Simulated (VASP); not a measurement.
Method: PBE GGA, VASP's PBE PAW potentials (set 64) (plane waves; VASP 6.6.1).

VASP ran on this input.

### INCAR
```
SYSTEM = BP
PREC = Normal
ENCUT = 500
EDIFF = 1E-8
NELM = 1
ALGO = Exact
LREAL = .FALSE.
LASPH = .TRUE.
ISMEAR = 0
SIGMA = 0.01
GGA = PE
LWAVE = .TRUE.
LCHARG = .FALSE.
NBANDS = 128
LOPTICS = .TRUE.
```

POSCAR:
```
BP
1.0
  0.0000000000   2.2700000000   2.2700000000
  2.2700000000   0.0000000000   2.2700000000
  2.2700000000   2.2700000000   0.0000000000
B P
1 1
Direct
  0.0000000000   0.0000000000   0.0000000000
  0.2500000000   0.2500000000   0.2500000000
```

### KPOINTS
```
Regular mesh
0
gamma
  6 6 6
0 0 0
```

POTCAR, in this order: B_GW P_GW (PBE.64 set). Program: vasp_std. Read from the step before: WAVECAR.

Output

### OUTCAR
```
 ion  position               nearest neighbor table
   1  0.000  0.000  0.000-   2 1.97   2 1.97   2 1.97   2 1.97
   2  0.250  0.250  0.250-   1 1.97   1 1.97   1 1.97   1 1.97
  LATTYP: Found a face centered cubic cell.
 ALAT       =     4.5400000000
 Subroutine PRICEL returns:
 Original cell was already a primitive cell.
 Subroutine GETGRP returns: Found 24 space group operations
The static configuration has the point symmetry T_d .
The dynamic configuration has the point symmetry T_d .
 Subroutine INISYM returns: Found 24 space group operations
 Subroutine IBZKPT returns following result:
 Found     16 irreducible k-points:

 Following reciprocal coordinates:
            Coordinates               Weight
  0.000000  0.000000  0.000000      1.000000
  0.166667  0.000000  0.000000      8.000000
  0.333333  0.000000  0.000000      8.000000
  0.500000  0.000000  0.000000      4.000000
  0.166667  0.166667  0.000000      6.000000
  0.333333  0.166667  0.000000     24.000000
  0.500000  0.166667  0.000000     24.000000
 -0.333333  0.166667  0.000000     24.000000
 -0.166667  0.166667  0.000000     12.000000
  0.333333  0.333333  0.000000      6.000000
  0.500000  0.333333  0.000000     24.000000
 -0.333333  0.333333  0.000000     12.000000
  0.500000  0.500000  0.000000      3.000000
  0.500000  0.333333  0.166667     24.000000
 -0.333333  0.333333  0.166667     24.000000
 -0.333333  0.500000  0.166667     12.000000
   k-points           NKPTS =     16   k-points in BZ     NKDIM =     16   number of bands    NBANDS=    128
   number of dos      NEDOS =    301   number of ions     NIONS =      2
   total plane-waves  NPLWV =   5832
   dimension x,y,z NGX =    18 NGY =   18 NGZ =   18
   dimension x,y,z NGXF=    36 NGYF=   36 NGZF=   36
   ions per type =               1   1
   PREC   = normal    normal or accurate (medium, high low for compatibility)
   ISTART =      1    job   : 0-new  1-cont  2-samecut
   ICHARG =      0    charge: 1-file 2-atom 10-const
   ISPIN  =      1    spin polarized calculation?
   LNONCOLLINEAR =      F non collinear calculations
   LSORBIT =      F    spin-orbit coupling
   INIWAV =      1    electr: 0-lowe 1-rand  2-diag
   ENCUT  =  500.0 eV  36.75 Ry    6.06 a.u.   5.85  5.85  5.85*2*pi/ulx,y,z
   NELM   =      1;   NELMIN=  2; NELMDL=  0     # of ELM steps
   EDIFF  = 0.1E-07   stopping-criterion for ELM
   LREAL  =      F    real-space projection
   NLSPLINE    = F    spline interpolate recip. space projectors
   LMAXMIX     =    2 max onsite mixed and CHGCAR
   VOSKOWN=      0    Vosko Wilk Nusair interpolation
   EDIFFG = 0.1E-06   stopping-criterion for IOM
   NSW    =      0    number of steps for IOM
   NBLOCK =      1;   KBLOCK =      1    inner block; outer block
   IBRION =     -1    ionic relax: 0-MD 1-quasi-New 2-CG
   NFREE  =      0    steps in history (QN), initial steepest desc. (CG)
   ISIF   =      2    stress and relaxation
   ISYM   =      2    0-nonsym 1-usesym 2-fastsym
   TEIN   =    0.0    initial temperature
   TEBEG  =    0.0;   TEEND  =   0.0 temperature during run
   SMASS  =  -3.00    Nose mass-parameter (am)
   PSTRESS=    0.0 pullay stress
   NELECT =       8.0000    total number of electrons
   EFERMI =   0.00;   METHOD = LEGACY
   ISMEAR =     0;   SIGMA  =   0.01  broadening in eV -4-tet -1-fermi 0-gaus
   IALGO  =     90    algorithm
   LDIAG  =      T    sub-space diagonalisation (order eigenvalues)
   IMIX   =      4    mixing-type and parameters
     AMIX     =   0.40;   BMIX     =  1.00
     AMIX_MAG =   1.60;   BMIX_MAG =  1.00
     AMIN     =   0.10
   GGA     = PE    functional components
   VOSKOWN =     0    Vosko Wilk Nusair interpolation
   LHFCALC =     F    Hartree Fock is set to
...
```

File OSZICAR:
```
       N       E                     dE             d eps       ncg     rms          rms(c)
DIA:   1    -0.129007396586E+02   -0.12901E+02    0.00000E+00     0   0.000E+00
   1 F= -.12900740E+02 E0= -.12900740E+02  d E =0.000000E+00
 imaginary and real dielectric function
```

**OUTCAR**
```


 plasma frequency squared (from intraband transitions) (eV^2)
  --------------------------------------------------------------------------------------
       0.000       0.000       0.000
       0.000       0.000       0.000
       0.000       0.000       0.000

 plasma frequency squared (from interband transitions, int dw w eps(2)(w)) (eV^2)
  --------------------------------------------------------------------------------------
     484.224       0.000      -0.000       0.000      -0.000       0.000
      -0.000      -0.000     484.224       0.000       0.000       0.000
      -0.000      -0.000       0.000      -0.000     484.224       0.000
```
(Selected blocks of OUTCAR.)

### OUTCAR
```
 val. band max:        7.1215013512   @ k =   0.0000   0.0000   0.0000

 cond. band min:       8.4584167366   @ k =   0.5000   0.5000   0.0000



 k-point     1 :       0.0000    0.0000    0.0000
  band No.  band energies     occupation
      1      -8.3287      2.00000
      2       7.1215      2.00000
      3       7.1215      2.00000
      4       7.1215      2.00000
      5      10.5227      0.00000
      6      10.5227      0.00000
      7      10.5227      0.00000
      8      14.4768      0.00000
      9      18.6363      0.00000
     10      19.1369      0.00000
     11      19.1369      0.00000
     12      22.7989      0.00000
     13      22.7989      0.00000
     14      22.7989      0.00000
     15      28.6438      0.00000
     16      37.4680      0.00000
     17      37.4680      0.00000
     18      37.4680      0.00000
     19      43.7270      0.00000
     20      43.7270      0.00000
     21      43.7270      0.00000
     22      44.6311      0.00000
     23      44.6311      0.00000
     24      49.8815      0.00000
     25      49.8815      0.00000
     26      49.8815      0.00000
     27      61.3531      0.00000
     28      61.3531      0.00000
     29      61.3531      0.00000
     30      61.6621      0.00000
     31      62.4160      0.00000
     32      62.4160      0.00000
     33      63.3461      0.00000
     34      63.3461      0.00000
     35      63.3461      0.00000
     36      70.1675      0.00000
     37      70.1675      0.00000
     38      70.1675      0.00000
     39      71.3372      0.00000
     40      71.6721      0.00000
     41      71.6721      0.00000
     42      72.6777      0.00000
     43      72.6777      0.00000
     44      72.6777      0.00000
     45      72.8165      0.00000
     46      72.8165      0.00000
     47      72.8165      0.00000
     48      73.9189      0.00000
     49      73.9189      0.00000
     50      73.9189      0.00000
     51      79.3404      0.00000
     52      79.3404      0.00000
...
```

This step diagonalises the Hamiltonian once, starting from the orbitals of the step before, to get many empty bands and the optical response. The band edges printed are those on the 6 × 6 × 6 mesh only.

The compound is BP in the zinc blende structure. The cell was not relaxed at this level.
